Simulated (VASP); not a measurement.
Computed with PBE GGA, VASP's PBE PAW potentials (set 64) (plane waves; VASP).

Input for VASP

File KPOINTS:
```
k-points along high-symmetry lines
15
Line-mode
Reciprocal
  0.000000   0.000000   0.000000 ! GAMMA
 -0.500000  -0.500000   0.000000 ! X

 -0.500000  -0.500000   0.000000 ! X
 -0.375000  -0.375000   0.250000 ! U

 -0.375000  -0.000000   0.375000 ! K
  0.000000   0.000000   0.000000 ! GAMMA

  0.000000   0.000000   0.000000 ! GAMMA
 -0.000000  -0.000000   0.500000 ! L

 -0.000000  -0.000000   0.500000 ! L
 -0.500000  -0.250000   0.250000 ! W

 -0.500000  -0.250000   0.250000 ! W
 -0.500000  -0.500000   0.000000 ! X
```

**INCAR**
```
NELM=100   # most electronic steps
LWAVE=.FALSE.
SIGMA=0.05   # width (eV)
ALGO=Normal
ICHARG=11   # fixed density
ISMEAR=0   # Gaussian
LORBIT=11
LREAL=.FALSE.   # projection in real space or not
LASPH=.TRUE.   # aspherical one-centre terms
LMAXMIX=4   # l cut-off of mixed one-centre charges
PREC=Accurate
GGA=PE   # PBE
SYSTEM=InAs
EDIFF=1E-7
LCHARG=.FALSE.
ENCUT=400
```

**POSCAR**
```
InAs
1
    0.0000000000     3.0929167400     3.0929167400
    3.0929167400     0.0000000000     3.0929167400
    3.0929167400     3.0929167400     0.0000000000
In As
1 1
Direct
  0.0000000000   0.0000000000   0.0000000000
  0.2500000000   0.2500000000   0.2500000000
```

POTCAR, in this order: In_d As (PBE.64 set). Program: vasp_std. Read from the step before: CHGCAR.

The run wrote:

OUTCAR:
```
 ion  position               nearest neighbor table
   1  0.000  0.000  0.000-   2 2.68   2 2.68   2 2.68   2 2.68
   2  0.250  0.250  0.250-   1 2.68   1 2.68   1 2.68   1 2.68
  LATTYP: Found a face centered cubic cell.
 ALAT       =     6.1858334800
 Subroutine PRICEL returns:
 Original cell was already a primitive cell.
 Subroutine GETGRP returns: Found 24 space group operations
The static configuration has the point symmetry T_d .
The dynamic configuration has the point symmetry T_d .
 Subroutine INISYM returns: Found 24 space group operations
   k-points           NKPTS =     90   k-points in BZ     NKDIM =     90   number of bands    NBANDS=     13
   number of dos      NEDOS =    301   number of ions     NIONS =      2
   total plane-waves  NPLWV =  27000
   dimension x,y,z NGX =    30 NGY =   30 NGZ =   30
   dimension x,y,z NGXF=    60 NGYF=   60 NGZF=   60
   ions per type =               1   1
   PREC   = accura    normal or accurate (medium, high low for compatibility)
   ISTART =      0    job   : 0-new  1-cont  2-samecut
   ICHARG =     11    charge: 1-file 2-atom 10-const
   ISPIN  =      1    spin polarized calculation?
   LNONCOLLINEAR =      F non collinear calculations
   LSORBIT =      F    spin-orbit coupling
   INIWAV =      1    electr: 0-lowe 1-rand  2-diag
   ENCUT  =  400.0 eV  29.40 Ry    5.42 a.u.   7.13  7.13  7.13*2*pi/ulx,y,z
...
```

File OSZICAR:
```
       N       E                     dE             d eps       ncg     rms          rms(c)
DAV:   1     0.104207724477E+03    0.10421E+03   -0.73816E+03  2345   0.121E+03
DAV:   2     0.989096281516E+00   -0.10322E+03   -0.10023E+03  2460   0.291E+02
DAV:   3    -0.636060303517E+01   -0.73497E+01   -0.72341E+01  3040   0.846E+01
DAV:   4    -0.654992434311E+01   -0.18932E+00   -0.18854E+00  2760   0.156E+01
DAV:   5    -0.655757537384E+01   -0.76510E-02   -0.76504E-02  3309   0.257E+00
DAV:   6    -0.655788359335E+01   -0.30822E-03   -0.30822E-03  3072   0.431E-01
DAV:   7    -0.655789055788E+01   -0.69645E-05   -0.69645E-05  3402   0.663E-02
DAV:   8    -0.655789068130E+01   -0.12342E-06   -0.12351E-06  2762   0.897E-03
DAV:   9    -0.655789068363E+01   -0.23272E-08   -0.18862E-08  1955   0.148E-03
   1 F= -.65578907E+01 E0= -.65563226E+01  d E =-.313625E-02
```

### OUTCAR
```
 val. band max:        3.8441596341   @ k =   0.0000   0.0000   0.0000

 cond. band min:       4.0588443994   @ k =   0.0000   0.0000   0.0357



 k-point     1 :       0.0000    0.0000    0.0000
  band No.  band energies     occupation
      1     -10.4232      2.00000
      2     -10.4232      2.00000
      3     -10.4232      2.00000
      4     -10.3233      2.00000
      5     -10.3233      2.00000
      6      -7.5994      2.00000
      7       3.3035      2.00000
      8       3.8442      1.46952
      9       3.8442      1.46952
     10       3.8442      1.46952
     11       7.7176      0.00000
     12       7.7176      0.00000
     13       7.7176      0.00000

 k-point     2 :      -0.0357   -0.0357    0.0000
  band No.  band energies     occupation
      1     -10.4254      2.00000
      2     -10.4224      2.00000
      3     -10.4224      2.00000
      4     -10.3235      2.00000
      5     -10.3230      2.00000
      6      -7.5836      2.00000
      7       2.9993      2.00000
      8       3.7981      1.94622
      9       3.7981      1.94622
     10       4.1493      0.00000
     11       7.6476      0.00000
     12       7.7818      0.00000
     13       7.7818      0.00000

 k-point     3 :      -0.0714   -0.0714    0.0000
  band No.  band energies     occupation
      1     -10.4316      2.00000
      2     -10.4202      2.00000
      3     -10.4202      2.00000
      4     -10.3244      2.00000
      5     -10.3224      2.00000
      6      -7.5366      2.00000
      7       2.5293      2.00000
      8       3.6698      2.00000
      9       3.6698      2.00000
     10       4.6197      0.00000
     11       7.4624      0.00000
     12       7.9649      0.00000
     13       7.9649      0.00000

 k-point     4 :      -0.1071   -0.1071    0.0000
  band No.  band energies     occupation
      1     -10.4415      2.00000
      2     -10.4165      2.00000
      3     -10.4165      2.00000
      4     -10.3257      2.00000
...
```

The density is held fixed in this step, so its total energy and stress have no physical meaning. Unless said otherwise, spin-orbit coupling is left out, though it shifts the bands of the heavy elements here.

The band edges printed above don't bound a gap: bands 8 to 10 meet at Γ (3.8442 eV) and are partly filled there, so PBE gives no gap. Real InAs is a semiconductor with a small direct gap.

The compound is InAs in the zinc blende structure. It was relaxed first, which changed the volume by +6 %.
